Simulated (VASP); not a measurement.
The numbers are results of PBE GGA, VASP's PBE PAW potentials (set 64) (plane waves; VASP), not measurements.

A VASP calculation is set up with these files.

INCAR:
```
# general
SYSTEM  = Rh
PREC    = Accurate
ENCUT   = 480
LREAL   = .FALSE.
LASPH   = .TRUE.   # aspherical one-centre terms

# electronic loop
EDIFF   = 1E-7   # SCF stop (eV)
NELM    = 100
ALGO    = Normal
LMAXMIX = 4   # l cut-off of mixed one-centre charges

# smearing
ISMEAR  = 1
SIGMA   = 0.1

# functional
GGA     = PE   # PBE

# ions
ISIF    = 2   # forces and stress, cell fixed

# output
LWAVE   = .FALSE.
LCHARG  = .FALSE.
```

File POSCAR:
```
Rh
2.6498130
  0.0000000000   0.7213873618   0.6925318673
  0.6925318673   0.0000000000   0.6925318673
  0.6925318673   0.7213873618   0.0000000000
Rh
1
direct
  0.0000000000   0.0000000000   0.0000000000
```

KPOINTS:
```
Automatic mesh
0
Gamma
 16 16 16
0 0 0
```

POTCAR, in this order: Rh_pv (PBE.64 set). Program: vasp_std.

Task: What does the run give for the energy per atom (σ→0), pressure, band gap (on the k-mesh)?

Result: 
- energy per atom (σ→0) = -7.150 eV/atom
- band gap (on the k-mesh) = none (metal, semimetal or under 0.01 eV)
- pressure = 28.43 GPa

File OSZICAR:
```
...
DAV:   5    -0.762754968175E+01   -0.13083E-03   -0.13083E-03  8850   0.434E-01    0.121E+01
DAV:   6    -0.717715349227E+01    0.45040E+00   -0.96482E-01  8035   0.150E+01    0.459E+00
DAV:   7    -0.715368541684E+01    0.23468E-01   -0.35402E-02  8764   0.258E+00    0.195E+00
DAV:   8    -0.714995388014E+01    0.37315E-02   -0.57972E-03  7945   0.124E+00    0.289E-01
DAV:   9    -0.714969182036E+01    0.26206E-03   -0.34590E-04  8818   0.307E-01    0.220E-02
DAV:  10    -0.714969617341E+01   -0.43530E-05   -0.37156E-06  8840   0.246E-02    0.355E-03
DAV:  11    -0.714969611790E+01    0.55510E-07   -0.58474E-07  8656   0.115E-02
   1 F= -.71496961E+01 E0= -.71496680E+01  d E =-.844666E-04
```

The compound is Rh in the fcc structure. This cell was strained or had an atom moved on purpose.
